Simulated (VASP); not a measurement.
Computed with LDA (Ceperley-Alder, Perdew-Zunger), VASP's LDA PAW potentials (set 64) (plane waves; VASP 6.6.1).

Input for VASP

**INCAR**
```
ALGO = Normal
EDIFF = 1E-6
ENCUT = 400
ISIF = 2
ISMEAR = -1
LASPH = .TRUE.
LCHARG = .FALSE.
LREAL = .FALSE.
LWAVE = .FALSE.
NELM = 100
PREC = Accurate
SIGMA = 0.1
SYSTEM = MgB2
```

KPOINTS:
```
Automatic mesh
0
Gamma
8 8 6
0 0 0
```

### POSCAR
```
MgB2
3.090
  0.5000000000  -0.8660252427   0.0000000000
  0.5000000000   0.8660252427   0.0000000000
  0.0000000000   0.0000000000   1.1391585761
Mg B
1 2
Cartesian
  0.0000000000   0.0000000000   0.0000000000
  0.5000000000   0.2886756583   0.5695792880
  0.5000000000  -0.2886756583   0.5695792880
```

POTCAR, in this order: Mg B (LDA.64 set). Program: vasp_std.

Output of the run:

### OSZICAR
```
       N       E                     dE             d eps       ncg     rms          rms(c)
DAV:   1    -0.169940375222E-01   -0.16994E-01   -0.32614E+03   672   0.654E+02
DAV:   2    -0.188392226253E+02   -0.18822E+02   -0.17574E+02   928   0.939E+01
DAV:   3    -0.190639599423E+02   -0.22474E+00   -0.22425E+00   816   0.126E+01
DAV:   4    -0.190642138190E+02   -0.25388E-03   -0.25387E-03   992   0.396E-01
DAV:   5    -0.190642139665E+02   -0.14755E-06   -0.14775E-06   816   0.716E-03    0.513E+00
DAV:   6    -0.175225269141E+02    0.15417E+01   -0.26921E+00   664   0.883E+00    0.229E+00
DAV:   7    -0.172586318692E+02    0.26390E+00   -0.12875E+00   800   0.601E+00    0.654E-01
DAV:   8    -0.172576454235E+02    0.98645E-03   -0.10386E-01   696   0.205E+00    0.384E-01
DAV:   9    -0.172495954662E+02    0.80500E-02   -0.24762E-02   728   0.842E-01    0.440E-02
DAV:  10    -0.172495786342E+02    0.16832E-04   -0.70287E-04   904   0.192E-01    0.186E-02
DAV:  11    -0.172495745704E+02    0.40638E-05   -0.42619E-05   760   0.403E-02    0.502E-03
DAV:  12    -0.172495730016E+02    0.15688E-05   -0.79827E-06   744   0.155E-02    0.877E-04
DAV:  13    -0.172495729858E+02    0.15734E-07   -0.85763E-08   544   0.266E-03
   1 F= -.17249573E+02 E0= -.17234397E+02  d E =-.303510E-01
```

### OUTCAR
```
------------------------ aborting loop because EDIFF is reached ----------------------------------------
  FORCE on cell =-STRESS in cart. coord.  units (eV):
  Direction    XX          YY          ZZ          XY          YZ          ZX
  --------------------------------------------------------------------------------------
  Total       -1.6166498     -1.6166492     -1.3601760      0.0000000     -0.0000000     -0.0000000
  in kB      -88.9890099    -88.9889768    -74.8713263      0.0000000     -0.0000000     -0.0000000
  external PRESSURE =     -84.2831044 kB  Pullay stress =       0.0000000 kB
  volume of cell :       29.11
      direct lattice vectors                 reciprocal lattice vectors
     1.545000000 -2.676018000  0.000000000     0.323624595 -0.186844782  0.000000000
     1.545000000  2.676018000  0.000000000     0.323624595  0.186844782  0.000000000
     0.000000000  0.000000000  3.520000000     0.000000000  0.000000000  0.284090909
 POSITION                                       TOTAL-FORCE (eV/Angst)
 -----------------------------------------------------------------------------------
      0.00000      0.00000      0.00000        -0.000000      0.000000     -0.000000
      1.54500      0.89201      1.76000         0.000000     -0.000000      0.000000
      1.54500     -0.89201      1.76000         0.000000     -0.000000     -0.000000
 -----------------------------------------------------------------------------------
    total drift:                                0.000000     -0.000000      0.000000
  FREE ENERGIE OF THE ION-ELECTRON SYSTEM (eV)
  ---------------------------------------------------
  free  energy   TOTEN  =       -17.2495729858 eV

  energy  without entropy=      -17.2192219540  energy(sigma->0) =      -17.23439747
```
(Selected blocks of OUTCAR.)

OUTCAR:
```
 val. band max:        5.1106712752   @ k =   0.2500   0.2500   0.5000

 cond. band min:       5.2206261796   @ k =   0.3750   0.1250   0.3333


 Fermi energy:         5.1789500062

 k-point     1 :       0.0000    0.0000    0.0000
  band No.  band energies     occupation
      1      -7.0776      2.00000
      2       2.2981      2.00000
      3       5.5360      0.05476
      4       5.5360      0.05472
      5       6.8782      0.00000
      6      11.4246      0.00000
      7      11.4246      0.00000
      8      13.3459      0.00000

 k-point     2 :       0.1250    0.0000    0.0000
  band No.  band energies     occupation
      1      -6.8087      2.00000
      2       2.5604      2.00000
      3       4.2992      1.99970
      4       4.9640      1.79128
      5       7.1208      0.00000
      6      11.1869      0.00000
      7      12.5335      0.00000
      8      13.8766      0.00000

 k-point     3 :       0.2500    0.0000    0.0000
  band No.  band energies     occupation
      1      -6.0091      2.00000
      2       1.8583      2.00000
      3       3.3319      2.00000
      4       3.9865      1.99999
      5       7.8339      0.00000
      6      10.5031      0.00000
      7      11.9522      0.00000
      8      14.3613      0.00000

 k-point     4 :       0.3750    0.0000    0.0000
  band No.  band energies     occupation
      1      -4.7041      2.00000
      2      -0.6394      2.00000
      3       3.2746      2.00000
      4       4.5185      1.99729
      5       8.7538      0.00000
      6       9.5998      0.00000
      7      10.1434      0.00000
      8      13.2529      0.00000

 k-point     5 :       0.5000    0.0000    0.0000
  band No.  band energies     occupation
      1      -3.2005      2.00000
      2      -2.5630      2.00000
      3       3.0238      2.00000
      4       5.4272      0.15415
      5       8.2552      0.00000
      6       9.0730      0.00000
      7      10.5277      0.00000
...
```

At this cut-off the stress carries a Pulay error, which pulls relaxed volumes low.

The structure is a typed MgB2 crystal (P6/mmm). The cell was not relaxed at this level. MgB2 is a metal: the band maximum and minimum in the output are only the mesh levels nearest the Fermi energy, not the edges of a gap. The run is one of a series of settings (GGA removed, POTCAR Mg B (LDA.64 set) against the base run), some of them coarse on purpose.
